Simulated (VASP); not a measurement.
A 63-atom supercell of MgO (rock salt) holds N on the O site with a neighbouring Mg vacancy in charge state -1. It is relaxed twice, once without spin polarisation and once spin-polarised with the total moment held at 2 μB. Level of theory: PBE GGA, VASP's PBE PAW potentials (set 64) (plane waves; VASP). Numerical set-up: PREC = Normal, LREAL = Auto, ISYM = 0, NELECT = 254.0, EDIFF = 1E-5, 400 eV cut-off, 1×1×1 Γ-centred mesh, Gaussian smearing of 0.050 eV, potentials Mg O N.

The cell is charged, with a uniform compensating background. The supercell is sampled at Γ alone, which is coarse: total energies, pressure and levels can be off, energies of defects by several tenths of an eV.

Which of the two states lies lower, and by how much?

The state with 2 μB lies lower, by 0.53 eV. The unpolarised run has partly filled levels and can't describe an open-shell singlet, so this is not the singlet–triplet splitting.

The cell is a supercell with a defect, built from MgO (rock salt).
